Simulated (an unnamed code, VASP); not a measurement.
**Two plane-wave programs on PPt**

```
P Pt
1.0
     0.00000    2.56685    2.56685
     2.56685    0.00000    2.56685
     2.56685    2.56685    0.00000
P Pt
1 1
Direct
  0.00000 0.00000 0.00000
  0.50000 0.50000 0.50000
```

The cell was built by a generator and needn't be a form met in nature.

Alike in both runs: task relaxation of cell and atoms; functional PBE; k mesh 6 × 6 × 6; no spin polarisation.

|  | VASP | unnamed code |
| --- | --- | --- |
| version | VASP 6.6.1 | unnamed code |
| potentials or method | VASP PAW PBE potentials, release 64 (P, Pt) | PAW plane waves |
| plane-wave cutoff (eV) | 600 | 420 |
| occupations | methfessel-paxton of order 1, width 0.1791 eV | cold, width 0.1791 eV |
| valence electrons in the cell | 15 | 23 |

VASP gave:

| Quantity | Value |
| --- | --- |
| gap on the k mesh at the Fermi level, each at its own relaxed structure (eV) | none |
| relaxed volume (Å³/atom) | 15.77 |
| relaxed cell length with the largest relative difference (Å) | 3.547 |
| energy change over the relaxation (meV/atom) | -39 |

Problem. Estimate the unnamed code's values.

Solution. gap on the k mesh at the Fermi level, each at its own relaxed structure (eV): none; relaxed volume (Å³/atom): 15.78; relaxed cell length with the largest relative difference (Å): 3.548; energy change over the relaxation (meV/atom): -38.

A gap of «none» marks a metal or a gap that the smearing closes. The two sets of potentials don't hold the same shells in valence.

The runs have no spin-orbit coupling, so splittings on Pt are missing.
